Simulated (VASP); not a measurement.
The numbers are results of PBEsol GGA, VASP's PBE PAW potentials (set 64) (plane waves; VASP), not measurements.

Input for VASP

File POSCAR:
```
GdS
1
    0.0000000000     2.7544932184     2.7544932184
    2.7544932184     0.0000000000     2.7544932184
    2.7544932184     2.7544932184     0.0000000000
Gd S
1 1
Direct
  0.0000000000   0.0000000000   0.0000000000
  0.5000000000   0.5000000000   0.5000000000
```

INCAR:
```
! general
SYSTEM =GdS
PREC   =Accurate
ENCUT  =400   ! plane-wave cut-off (eV)
LREAL  =.False.
LASPH  =.True.   ! aspherical one-centre terms

! electronic loop
EDIFF  =1E-7   ! SCF stop (eV)
NELM   =100   ! most electronic steps
ALGO   =Normal   ! blocked Davidson
LMAXMIX=6   ! l cut-off of mixed one-centre charges

! smearing
ISMEAR =-5   ! tetrahedra, Bloechl

! functional
GGA    =PS   ! PBEsol

! ions
ISIF   =2

! output
LWAVE  =.False.
LCHARG =.True.
LORBIT =11
NEDOS  =601
```

File KPOINTS:
```
Regular mesh
0
gamma
  13 13 13
```

POTCAR, in this order: Gd_3 S (PBE.64 set). Program: vasp_std.

Task: What will the output report for the number of irreducible k-points (NKPTS), number of bands (NBANDS), largest plane-wave count, number of space-group operations, FFT grid (NGX, NGY, NGZ)?

Result: 
```
Item                                           Value
--------------------------------------  ------------
number of irreducible k-points (NKPTS)            84
number of bands (NBANDS)                          11
largest plane-wave count                         770
number of space-group operations                  48
FFT grid (NGX, NGY, NGZ)                28 × 28 × 28
```

The structure comes from a computed database's GdS entry (Fm-3m); how it stands against other phases isn't given here. It was relaxed first. The electron count is odd and the run is not spin-polarised, which forces a metal. The 4f electrons are frozen in the core of the lanthanide potential, so the 4f levels and their magnetism are missing.
